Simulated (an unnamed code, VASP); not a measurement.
## Cross-check of BiP between VASP and the unnamed code

Aim: how closely do two programs agree when they are given the same cell, functional and k mesh? The cell is generated by rule, not measured, and may not be a known phase. The cell is taken from a series of runs on this material, whose earlier steps may have relaxed, scaled, displaced or heated it; both programs get it as it stands.

Method: plane waves, with VASP 6.6.1 beside it; r2SCAN, in the unnamed code.

The structure was built from a prototype and need not be the compound's stable phase.

## (1) The starting structure

It takes space group F-43m (No. 216, cubic). The conventional cell has a = 6.465 Å, b = 6.465 Å, c = 6.465 Å, α = 90.00°, β = 90.00°, γ = 90.00°. Nearest to Bi lie 4 P at 2.80 Å. P has 4 Bi at 2.80 Å nearest. Farther neighbours are not listed.

As a file:

```xyz
2
Lattice="0.0000 3.2326 3.2326 3.2326 0.0000 3.2326 3.2326 3.2326 0.0000" Properties=species:S:1:pos:R:3 pbc="T T T"
Bi    0.0000    0.0000    0.0000
P     1.6163    1.6163    1.6163
```

## (2) VASP: zone-centre phonons, r2SCAN

Second derivatives magnify differences that forces hide, and they need a tight electronic threshold.

Lines of VASP's logs that name or quote its potential files are left out.

Input file INCAR:

```
SYSTEM = BiP
PREC = Accurate
ENCUT = 550
EDIFF = 1E-08
NELM = 120
ISMEAR = 1
SIGMA = 0.2
LREAL = .FALSE.
ALGO = Normal
METAGGA = R2SCAN
LASPH = .TRUE.
NBANDS = 16
LORBIT = 11
LWAVE = .FALSE.
LCHARG = .FALSE.
ISIF = 2
IBRION = 6
NFREE = 2
POTIM = 0.015
NSW = 1
GGA_COMPAT = .FALSE.
LMIXTAU = .TRUE.
KPAR = 2
```

Input file POSCAR:

```
BiP
1.0
    0.0000000000      3.2326122068      3.2326122068
    3.2326122068      0.0000000000      3.2326122068
    3.2326122068      3.2326122068      0.0000000000
Bi P
1 1
Direct
    0.0000000000      0.0000000000      0.0000000000
    0.2500000000      0.2500000000      0.2500000000
```

Input file KPOINTS:

```
Automatic mesh
0
Gamma
12 12 12
0 0 0
```

Potentials, in the order of the species: Bi_d and P (PBE family, release 64).

The run is started by

```bash
> mpirun -np 2 vasp_std
```

Numbers of over 12 decimals in the logs are rounded to 6 here.

Log:

```text
[banner, memory and clock lines left out]
running    2 mpi-ranks, on    1 nodes
 distrk:  each k-point on    1 cores,    2 groups
 distr:  one band on    1 cores,    1 groups

 POSCAR found type information on POSCAR BiP
 POSCAR found :  2 types and       2 ions
|                                                                             |
|               ----> ADVICE to this user running VASP <----                  |
|                                                                             |
|     You enforced a specific xc type in the INCAR file but a different       |
|     [... a line on the potential file left out ...]
|     I HOPE YOU KNOW WHAT YOU ARE DOING!                                     |
|                                                                             |

 LDA part: xc-table for (None), standard interpolation
 POSCAR, INCAR and KPOINTS ok, starting setup
 FFT: planning ... GRIDC
 FFT: planning ... GRID_SOFT
 FFT: planning ... GRID
 WAVECAR not read
 entering main loop
       N       E                     dE             d eps       ncg     rms          rms(c)
DAV:   1     0.912739528075E+02    0.91274E+02   -0.10429E+04  2312   0.131E+03
DAV:   2    -0.607024339470E+02   -0.15198E+03   -0.14892E+03  2544   0.343E+02
DAV:   3    -0.712053638201E+02   -0.10503E+02   -0.10343E+02  2976   0.935E+01
DAV:   4    -0.714567567541E+02   -0.25139E+00   -0.25135E+00  2872   0.167E+01
DAV:   5    -0.714676825773E+02   -0.10926E-01   -0.10926E-01  3416   0.303E+00    0.375E+00
DAV:   6    -0.667296912701E+02    0.47380E+01   -0.20475E+00  2616   0.200E+01    0.225E+00
DAV:   7    -0.665136693871E+02    0.21602E+00   -0.67921E-01  2480   0.774E+00    0.163E+00
DAV:   8    -0.667824790924E+02   -0.26881E+00   -0.62433E-01  2336   0.480E+00    0.657E-01
DAV:   9    -0.665985525170E+02    0.18393E+00   -0.70695E-02  2424   0.249E+00    0.568E-01
DAV:  10    -0.666096822195E+02   -0.11130E-01   -0.14906E-01  2328   0.274E+00    0.567E-01
DAV:  11    -0.666336090826E+02   -0.23927E-01   -0.57034E-02  2328   0.185E+00    0.205E-01
DAV:  12    -0.666359657785E+02   -0.23567E-02   -0.27686E-03  2616   0.440E-01    0.171E-01
DAV:  13    -0.666362631518E+02   -0.29737E-03   -0.10165E-04  3128   0.923E-02    0.157E-01
DAV:  14    -0.666358390310E+02    0.42412E-03   -0.11744E-03  2376   0.413E-01    0.320E-02
DAV:  15    -0.666361946489E+02   -0.35562E-03   -0.13730E-04  2352   0.103E-01    0.225E-02
DAV:  16    -0.666363421510E+02   -0.14750E-03   -0.53228E-05  2504   0.624E-02    0.196E-02
DAV:  17    -0.666363951714E+02   -0.53020E-04   -0.77450E-05  2352   0.751E-02    0.749E-03
DAV:  18    -0.666363942553E+02    0.91604E-06   -0.16711E-05  2392   0.353E-02    0.675E-03
DAV:  19    -0.666363974196E+02   -0.31643E-05   -0.16396E-06  2904   0.101E-02    0.567E-03
DAV:  20    -0.666364007101E+02   -0.32905E-05   -0.12797E-06  2424   0.110E-02    0.277E-03
DAV:  21    -0.666364013046E+02   -0.59458E-06   -0.11520E-06  2344   0.847E-03    0.193E-03
DAV:  22    -0.666364013052E+02   -0.54661E-09   -0.88300E-08  3152   0.255E-03
   1 F= -.66636401E+02 E0= -.66636067E+02  d E =-.100210E-02
[...]
2 F= -.66635873E+02 E0= -.66635533E+02  d E =-.101918E-02
[...]
3 F= -.66635873E+02 E0= -.66635533E+02  d E =-.101919E-02
[...]
4 F= -.66635873E+02 E0= -.66635534E+02  d E =-.101920E-02
 Finite differences progress:
  Degree of freedom:   2/  2
  Displacement:        1/  2
  Total:               3/  4
 bond charge predicted
       N       E                     dE             d eps       ncg     rms          rms(c)
DAV:   1    -0.666338396143E+02    0.20339E-02   -0.27302E-01  8960   0.194E+00    0.117E-01
DAV:   2    -0.666358850398E+02   -0.20454E-02   -0.14857E-02 11488   0.722E-01    0.458E-02
DAV:   3    -0.666357423092E+02    0.14273E-03   -0.51021E-04 10104   0.161E-01    0.198E-02
DAV:   4    -0.666357936192E+02   -0.51310E-04   -0.40082E-04  9176   0.116E-01    0.127E-02
DAV:   5    -0.666358470847E+02   -0.53466E-04   -0.17332E-04  9120   0.763E-02    0.475E-03
DAV:   6    -0.666358727384E+02   -0.25654E-04   -0.23816E-05  9776   0.300E-02    0.281E-03
DAV:   7    -0.666358732518E+02   -0.51337E-06   -0.27823E-06 11232   0.128E-02    0.101E-03
DAV:   8    -0.666358729232E+02    0.32863E-06   -0.70965E-07  9648   0.688E-03    0.500E-04
DAV:   9    -0.666358734922E+02   -0.56903E-06   -0.12074E-07 10608   0.246E-03    0.245E-04
DAV:  10    -0.666358733956E+02    0.96604E-07   -0.14712E-08 10112   0.110E-03    0.157E-04
DAV:  11    -0.666358734535E+02   -0.57892E-07   -0.22927E-09  5912   0.428E-04    0.458E-05
DAV:  12    -0.666358734598E+02   -0.63328E-08   -0.18742E-09  5088   0.309E-04
   5 F= -.66635873E+02 E0= -.66635534E+02  d E =-.101919E-02
 Finite differences progress:
  Degree of freedom:   2/  2
  Displacement:        2/  2
  Total:               4/  4
```

OUTCAR, selected parts (step 2):

```text
ion  position               nearest neighbor table
   1  0.000  0.000  0.000-   2 2.80   2 2.80   2 2.80   2 2.80
   2  0.250  0.250  0.250-   1 2.80   1 2.80   1 2.80   1 2.80

  LATTYP: Found a face centered cubic cell.
 ALAT       =     6.4652244136

 Subroutine GETGRP returns: Found 24 space group operations
 (whereof 24 operations were pure point group operations)

The static configuration has the point symmetry T_d .

 Found     72 irreducible k-points:

   k-points           NKPTS =     72   k-points in BZ     NKDIM =     72   number of bands    NBANDS=     16

   dimension x,y,z NGX =    36 NGY =   36 NGZ =   36
   dimension x,y,z NGXF=    72 NGYF=   72 NGZF=   72

   ENCUT  =  550.0 eV  40.42 Ry    6.36 a.u.   8.74  8.74  8.74*2*pi/ulx,y,z

   NELECT =      20.0000    total number of electrons

 k-points in reciprocal lattice and weights: Automatic mesh
   0.00000000  0.00000000  0.00000000       0.001
   0.08333333  0.00000000  0.00000000       0.005
   0.16666667  0.00000000  0.00000000       0.005
   0.25000000  0.00000000  0.00000000       0.005
   0.33333333  0.00000000  0.00000000       0.005
   0.41666667  0.00000000  0.00000000       0.005
   0.50000000  0.00000000  0.00000000       0.002
   0.08333333  0.08333333  0.00000000       0.003
   0.16666667  0.08333333  0.00000000       0.014
[...]
-0.33333333  0.50000000  0.16666667       0.007
  -0.25000000  0.50000000  0.25000000       0.003

 average (electrostatic) potential at core
       1-113.5607       2 -87.2829

 E-fermi :   4.3254

 k-point     1 :       0.0000    0.0000    0.0000
  band No.  band energies     occupation
    ...
      6      -9.3620      2.00000
      7      -1.9783      2.00000
      8       2.3237      2.00000
      9       2.3760      2.00000
     10       2.4268      2.00000
     11       5.1850     -0.00000
     12       5.2290     -0.00000
     13       5.2748     -0.00000
     14       8.8237      0.00000
     15      12.0130      0.00000
    ...

 k-point     2 :       0.0833    0.0000    0.0000
  band No.  band energies     occupation
    ...
      6      -9.3036      2.00000
      7      -2.2123      2.00000
      8       2.2649      2.00000
      9       2.3372      2.00000
     10       2.3559      2.00000
     11       5.3116     -0.00000
     12       5.3347     -0.00000
     13       5.3846     -0.00000
     14       9.1508      0.00000
     15      11.6892      0.00000
    ...

 k-point     3 :       0.1667    0.0000    0.0000
  band No.  band energies     occupation
    ...
      6      -9.1323      2.00000
      7      -2.8049      2.00000
      8       2.0605      2.00000
      9       2.1252      2.00000
     10       2.2897      2.00000
     11       5.6142     -0.00000
     12       5.6716     -0.00000
     13       5.7335     -0.00000
     14       9.9009      0.00000
     15      11.3041      0.00000
    ...

  Total       -0.0090146     -0.0102600     -0.0102600      0.0000000      0.0873148      0.0000000
  in kB       -0.2137799     -0.2433138     -0.2433138      0.0000000      2.0706556      0.0000000
  external PRESSURE =      -0.2334692 kB  Pullay stress =       0.0000000 kB

  energy-cutoff  :      550.00
  volume of cell :       67.56
      direct lattice vectors                 reciprocal lattice vectors
     0.000000000  3.232612207  3.232612207    -0.154673672  0.154673672  0.154673672
     3.232612207  0.000000000  3.232612207     0.154673672 -0.154673672  0.154673672
     3.232612207  3.232612207  0.000000000     0.154673672  0.154673672 -0.154673672

 POSITION                                       TOTAL-FORCE (eV/Angst)
 -----------------------------------------------------------------------------------
      0.00000      0.00000      0.00000        -0.070367     -0.000000     -0.000000
      1.60131      1.61631      1.61631         0.070367      0.000000      0.000000
 -----------------------------------------------------------------------------------
    total drift:                               -0.000008      0.000000      0.000000

  FREE ENERGIE OF THE ION-ELECTRON SYSTEM (eV)
  ---------------------------------------------------
  free  energy   TOTEN  =       -66.6358734598 eV

  energy  without entropy=      -66.6348542675  energy(sigma->0) =      -66.63553373

 Eigenvectors and eigenvalues of the dynamical matrix
 ----------------------------------------------------

   1 f  =    6.519573 THz    40.963685 2PiTHz  217.469547 cm-1    26.962775 meV
             X         Y         Z           dx          dy          dz
      0.000000  0.000000  0.000000     0.000000    0.359193    0.000000
      1.616306  1.616306  1.616306     0.000000   -0.933263    0.000000

   2 f  =    6.519573 THz    40.963685 2PiTHz  217.469547 cm-1    26.962775 meV
             X         Y         Z           dx          dy          dz
      0.000000  0.000000  0.000000    -0.359193    0.000000    0.000000
      1.616306  1.616306  1.616306     0.933263    0.000000    0.000000

   3 f  =    6.519573 THz    40.963685 2PiTHz  217.469547 cm-1    26.962775 meV
             X         Y         Z           dx          dy          dz
      0.000000  0.000000  0.000000     0.000000    0.000000   -0.359193
      1.616306  1.616306  1.616306     0.000000    0.000000    0.933263

   4 f/i=    0.000618 THz     0.003886 2PiTHz    0.020629 cm-1     0.002558 meV
             X         Y         Z           dx          dy          dz
      0.000000  0.000000  0.000000     0.000000   -0.933263    0.000000
      1.616306  1.616306  1.616306     0.000000   -0.359193    0.000000

   5 f/i=    0.000618 THz     0.003886 2PiTHz    0.020629 cm-1     0.002558 meV
             X         Y         Z           dx          dy          dz
      0.000000  0.000000  0.000000     0.933263    0.000000    0.000000
      1.616306  1.616306  1.616306     0.359193    0.000000    0.000000

   6 f/i=    0.000618 THz     0.003886 2PiTHz    0.020629 cm-1     0.002558 meV
             X         Y         Z           dx          dy          dz
      0.000000  0.000000  0.000000     0.000000    0.000000    0.933263
      1.616306  1.616306  1.616306     0.000000    0.000000    0.359193

 ELASTIC MODULI CONTR FROM IONIC RELAXATION (kBar)
 Direction    XX          YY          ZZ          XY          YZ          ZX
 --------------------------------------------------------------------------------
 XX          -0.0000     -0.0000     -0.0000      0.0000      0.0000     -0.0000
 YY          -0.0000     -0.0000     -0.0000      0.0000      0.0000     -0.0000
 ZZ          -0.0000     -0.0000     -0.0000      0.0000      0.0000     -0.0000
 XY           0.0000      0.0000      0.0000   -171.3191     -0.0000     -0.0000
 YZ           0.0000      0.0000      0.0000     -0.0000   -171.3191      0.0000
 ZX          -0.0000     -0.0000     -0.0000     -0.0000      0.0000   -171.3191
 --------------------------------------------------------------------------------

 total charge
# of ion       s       p       d       tot
------------------------------------------
    1        1.559   1.188   9.925  12.672
    2        1.096   1.352   0.000   2.447
--------------------------------------------------
tot          2.655   2.540   9.925  15.119

[... 3 further parts left out ...]
```

CONTCAR:

```
BiP
   1.00000000000000
     0.0000000000000000    3.2326122067999998    3.2326122067999998
     3.2326122067999998    0.0000000000000000    3.2326122067999998
     3.2326122067999998    3.2326122067999998    0.0000000000000000
  Bi              P
     1     1
Direct
     0.0000000000000000    0.0000000000000000    0.0000000000000000
     0.2523201050791750    0.2476798949208250    0.2476798949208250
```

The last energy, forces, stress and levels in OUTCAR belong to the last displaced cell, not to the cell of POSCAR.

Levels, forces or a CONTCAR printed for this step are those of its last displaced cell, not of the structure at rest.

(Continued in part 2 of 2.)

[Lines on the potential files, build, host, timing and source positions are cut from VASP's logs without a mark.]

[Logs are printed without paths, hosts, clocks, repeated set-up lines and the standing remarks that a program may print on its own settings, such as how far it seeks lower states.]

[Hosts, paths, dates, database ids (printed as entryN), source tags and the programs' standing remarks are cut or masked in the printed files.]

[VASP runs that did not converge can be left out without a line of their own.]
